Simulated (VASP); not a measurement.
These are PBEsol GGA, VASP's PBE PAW potentials (set 64) (plane waves; VASP) values and carry that method's errors.

The input files of a VASP run:

**POSCAR**
```
Tc
1
   -2.4489571790     2.4489571790     1.2644321102
    2.4489571790    -2.4489571790     1.2644321102
    2.4489571790     2.4489571790    -1.2644321102
Tc
2
Direct
  0.7500000000   0.2500000000   0.5000000000
  0.0000000000   1.0000000000   0.0000000000
```

**INCAR**
```
# general
SYSTEM  = Tc
PREC    = Accurate
ENCUT   = 400
LREAL   = .False.
LASPH   = .True.   # aspherical one-centre terms
ICHARG  = 11

# electronic loop
EDIFF   = 1E-7   # SCF stop (eV)
NELM    = 100
ALGO    = Normal
LMAXMIX = 4   # l cut-off of mixed one-centre charges

# smearing
ISMEAR  = 0   # Gaussian
SIGMA   = 0.05   # width (eV)

# functional
GGA     = PS

# output
LWAVE   = .False.
LCHARG  = .False.
LORBIT  = 11
```

File KPOINTS:
```
k-points along high-symmetry lines
11
Line-mode
Reciprocal
  0.000000   0.000000   0.000000 ! GAMMA
  0.000000   0.000000   0.500000 ! X

  0.000000   0.000000   0.500000 ! X
 -0.500000   0.500000   0.500000 ! M

 -0.500000   0.500000   0.500000 ! M
  0.000000   0.000000   0.000000 ! GAMMA

  0.000000   0.000000   0.000000 ! GAMMA
  0.324423   0.324423  -0.324423 ! Z

 -0.324423   0.675577   0.324423 ! Z_0
 -0.500000   0.500000   0.500000 ! M

  0.000000   0.000000   0.500000 ! X
  0.250000   0.250000   0.250000 ! P

  0.250000   0.250000   0.250000 ! P
  0.000000   0.500000   0.000000 ! N

  0.000000   0.500000   0.000000 ! N
  0.000000   0.000000   0.000000 ! GAMMA
```

POTCAR, in this order: Tc_pv (PBE.64 set). Program: vasp_std. Read from the step before: CHGCAR.

Output of the run:

File OSZICAR:
```
       N       E                     dE             d eps       ncg     rms          rms(c)
DAV:   1     0.259240879298E+03    0.25924E+03   -0.14594E+04  3281   0.127E+03
DAV:   2    -0.144540357011E+02   -0.27369E+03   -0.27072E+03  3268   0.401E+02
DAV:   3    -0.210502262643E+02   -0.65962E+01   -0.64341E+01  3625   0.708E+01
DAV:   4    -0.211219501376E+02   -0.71724E-01   -0.71287E-01  3309   0.702E+00
DAV:   5    -0.211226839692E+02   -0.73383E-03   -0.73373E-03  3574   0.634E-01
DAV:   6    -0.211226924130E+02   -0.84439E-05   -0.84307E-05  3455   0.661E-02
DAV:   7    -0.211226926370E+02   -0.22401E-06   -0.22445E-06  3373   0.856E-03
DAV:   8    -0.211226926421E+02   -0.50859E-08   -0.50359E-08  2592   0.126E-03
   1 F= -.21122693E+02 E0= -.21121877E+02  d E =-.163037E-02
```

File OUTCAR:
```
 val. band max:       12.4100098087   @ k =   0.2000   0.3000   0.2000

 cond. band min:      12.4515265689   @ k =   0.1622   0.1622  -0.1622



 k-point     1 :       0.0000    0.0000    0.0000
  band No.  band energies     occupation
      1     -27.6025      2.00000
      2     -27.6025      2.00000
      3     -26.4490      2.00000
      4     -26.4490      2.00000
      5     -26.3804      2.00000
      6     -26.3678      2.00000
      7       4.5680      2.00000
      8       5.8911      2.00000
      9       7.3419      2.00000
     10       7.7352      2.00000
     11       8.2449      2.00000
     12      12.9378      0.00000
     13      12.9378      0.00000
     14      12.9722      0.00000
     15      12.9722      0.00000
     16      14.7920      0.00000
     17      16.3434      0.00000

 k-point     2 :       0.0000    0.0000    0.0500
  band No.  band energies     occupation
      1     -27.5972      2.00000
      2     -27.5965      2.00000
      3     -26.4668      2.00000
      4     -26.4582      2.00000
      5     -26.3703      2.00000
      6     -26.3673      2.00000
      7       4.6112      2.00000
      8       5.9267      2.00000
      9       7.3680      2.00000
     10       7.7252      2.00000
     11       8.2358      2.00000
     12      12.9398      0.00000
     13      12.9545      0.00000
     14      12.9883      0.00000
     15      12.9885      0.00000
     16      14.7453      0.00000
     17      16.0383      0.00000

 k-point     3 :       0.0000    0.0000    0.1000
  band No.  band energies     occupation
      1     -27.5801      2.00000
      2     -27.5783      2.00000
      3     -26.5062      2.00000
      4     -26.4845      2.00000
      5     -26.3665      2.00000
      6     -26.3531      2.00000
      7       4.7394      2.00000
      8       6.0322      2.00000
      9       7.4464      2.00000
     10       7.6968      2.00000
     11       8.2104      2.00000
     12      12.9397      0.00000
...
```

The crystal is a metal: the number of filled bands changes from k-point to k-point. The "val. band max" and "cond. band min" lines give only the highest filled and lowest empty levels among the sampled points, not the edges of a gap. Z and Z_0 were placed for the cell before relaxation, so they lie slightly off the true points.

The density is held fixed in this step, so its total energy and stress have no physical meaning.

The structure was generated: Tc was put into the beta-Sn type (I4_1/amd), which need not be its known phase. It was relaxed first.
